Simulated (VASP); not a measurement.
```xyz
7
Lattice="-2.0410 2.0410 7.7048 2.0410 -2.0410 7.7048 2.0410 2.0410 -7.7048" Properties=species:S:1:pos:R:3 pbc="T T T"
Sr     0.0000     0.0000     6.0483
Sr     0.0000     0.0000     9.3613
Co     0.0000     0.0000     0.0000
Cl     0.0000     0.0000    12.6389
Cl     0.0000     0.0000     2.7706
O      2.0410     0.0000     0.0000
O      0.0000     2.0410     0.0000
```

Level of theory: LDA (Ceperley-Alder, Perdew-Zunger), VASP's LDA PAW potentials (set 64) (plane waves; VASP 6.6.1). Run with 400 eV cut-off, 4×4×4 Γ-centred mesh, Fermi-Dirac smearing of 0.050 eV, potentials Sr_sv Co Cl O.

At this cut-off the stress carries a Pulay error, which pulls relaxed volumes low. The run has a spin-polarised start. It ended metallic, with 2.34 μB per cell (one Co). Other spin orders were not tried in this run.

Q: Give the force on each atom (eV/Å).

A: 
| atom | Fx | Fy | Fz |
|---|---|---|---|
| Sr1 | 0.000 | 0.000 | 0.318 |
| Sr2 | 0.000 | 0.000 | -0.318 |
| Co3 | 0.000 | 0.000 | 0.000 |
| Cl4 | 0.000 | 0.000 | 0.143 |
| Cl5 | 0.000 | 0.000 | -0.143 |
| O6 | 0.000 | 0.000 | 0.000 |
| O7 | 0.000 | 0.000 | 0.000 |

Q: Give the stress tensor in GPa (positive for a compressed cell).

A: 
```
-11.82    0.00    0.00
  0.00  -11.82    0.00
  0.00    0.00   -7.48
```
The pressure is its mean diagonal, -10.37 GPa.

The structure comes from a computed database's CoSr2Cl2O2 entry; how it stands against other phases isn't given here. The cell was not relaxed at this level. The k-mesh is coarse (spacing up to 0.54 per Å, 2π included), so the numbers may not be converged in it.
